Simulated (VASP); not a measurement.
Data:

```yaml
crystal:
  lattice:
    - [-1.80613, 1.86794, 4.09275]
    - [1.92976, -1.86794, 4.14879]
    - [1.80613, 1.86794, -4.09275]
  atoms:
    - { symbol: Al, position: [0.50000, 0.50000, 0.00000] }
    - { symbol: Al, position: [0.75004, 0.24798, 0.49793] }
    - { symbol: Al, position: [0.24996, 0.75202, 0.50207] }
    - { symbol: V, position: [0.00000, 0.00000, 0.00000] }
```

Computed with PBEsol GGA, VASP's PBE PAW potentials (set 64) (plane waves; VASP). Settings: 480 eV cut-off, 10×10×10 Γ-centred mesh, first-order Methfessel-Paxton smearing of 0.10 eV, potentials Al V_sv.

Question: What does the run give for the energy per atom (σ→0), band gap (on the k-mesh) with the smallest direct gap where there is one?

Answer: 
The band gap (on the k-mesh) is none (metal, semimetal or under 0.01 eV) and the energy per atom (σ→0) is -555.1 kJ/mol of atoms.

Total energies compare only between runs with the same potentials, cut-off and functional.

The structure comes from a computed database's Al3V entry (I4/mmm); how it stands against other phases isn't given here. This cell was strained or had an atom moved on purpose. Symmetry was kept, so distortions that lower it aren't found. The run is not spin-polarised, so no magnetic state was tried.
